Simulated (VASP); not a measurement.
A convergence study with VASP on TiSe2 (space group no. 164 when undisturbed): one setting is varied, all else stays as given below, so the limit is that of these other settings. One atom is moved off its site, so that forces are finite.

```
TiSe2
1.0
    1.76469    -3.05653     0.00000
    1.76469     3.05653     0.00000
    0.00000     0.00000     5.99197
Ti Se
1 2
Direct
  0.00000   0.00000   0.00834
  0.33333   0.66667   0.25500
  0.66667   0.33333   0.74500
```

The numbers are results of PBE GGA, VASP's PBE PAW potentials (set 64) (plane waves; VASP), not measurements. The tightest run used: 720 eV cut-off, 11×11×6 Γ-centred mesh, Fermi-Dirac smearing of 0.10 eV, potentials Ti_sv Se.

```tsv
setting	E (eV/atom)	pressure (GPa)	plane waves
ENCUT = 105	-2.2183	-305.92	168
ENCUT = 120	-4.7892	-175.07	202
ENCUT = 135	-5.7789	-101.38	245
ENCUT = 150	-5.8828	-60.49	288
ENCUT = 165	-5.9101	-37.35	325
ENCUT = 180	-5.9500	-22.86	368
ENCUT = 210	-6.0200	-6.38	458
ENCUT = 240	-6.0457	0.19	568
```

Problem. These are the cheaper rows. Estimate the results at ENCUT = 720, and how far the last row shown lies from them.

Solution. 
```
quantity        tightest run  last row shown is off by
--------------  ------------  ------------------------
E (eV/atom)          -6.0521                    0.0064
pressure (GPa)          2.25                     -2.07
```

Left out are rungs that failed or repeat a setting and relaxations that didn't move; long series are thinned to 24 rows.

The structure is a typed TiSe2 crystal (space group no. 164). The cell was not relaxed at this level, it is distorted from the ideal structure.
